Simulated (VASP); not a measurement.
VASP runs on BaZn2Ge2 (space group I4/mmm) share one base input (LDA (Ceperley-Alder, Perdew-Zunger), plane waves, VASP's LDA PAW potentials (set 64)) and change the settings named in each case.

### KPOINTS
```
Regular mesh
0
Gamma
6 6 6
0 0 0
```

File POSCAR:
```
Ba(ZnGe)2
1.0
 -2.2737200000   2.2737200000   5.2527400000
  2.2737200000  -2.2737200000   5.2527400000
  2.2737200000   2.2737200000  -5.2527400000
Ba Zn Ge
1 2 2
Cart
  0.0000000000   0.0000000000   0.0000000000
  0.0000000000   2.2737200000   2.6263700000
  2.2737200000   0.0000000000   2.6263700000
  0.0000000000  -0.0000000000   3.9521615760
 -0.0000000000   0.0000000000   6.5533184240
```

**INCAR**
```
EDIFF = 1E-6   # SCF stop (eV)
PREC = Accurate
ISMEAR = -1
ENCUT = 300
SYSTEM = Ba(ZnGe)2
NELM = 100   # most electronic steps
LREAL = .False.
SIGMA = 0.05   # width (eV)
ALGO = Normal   # blocked Davidson
LMAXMIX = 4   # l cut-off of mixed one-centre charges
LWAVE = .False.
ISIF = 2   # forces and stress, cell fixed
LASPH = .True.   # aspherical one-centre terms
LCHARG = .False.
```

POTCAR, in this order: Ba_sv Zn Ge_d (LDA.64 set). Program: vasp_std.

| change | E(σ→0) (eV/atom) | pressure (GPa) | −TS (eV) |
|---|---|---|---|
| base run | -3.6843 | -4.32 | -0.0106 |
| GGA = PS, POTCAR Ba_sv Zn Ge_d (PBE.64 set) | -3.4409 | -2.31 | -0.0104 |
| GGA_COMPAT = .FALSE., LNONCOLLINEAR = .TRUE., LSORBIT = .TRUE., MAGMOM = 0.0 0.0 0.0 0.0 0.0 0.0 0.0 0.0 0.0 0.0 0.0 0.0 0.0 0.0 0.0, program vasp_ncl | -3.7316 | -4.29 | -0.0101 |
| KPOINTS 1×1×1 Γ-centred mesh | -2.5444 | -0.22 | -0.2320 |
 Energies of different potentials or functionals have different zeros.

The structure comes from a computed database's BaZn2Ge2 entry (I4/mmm); how it stands against other phases isn't given here. The cell was not relaxed at this level.
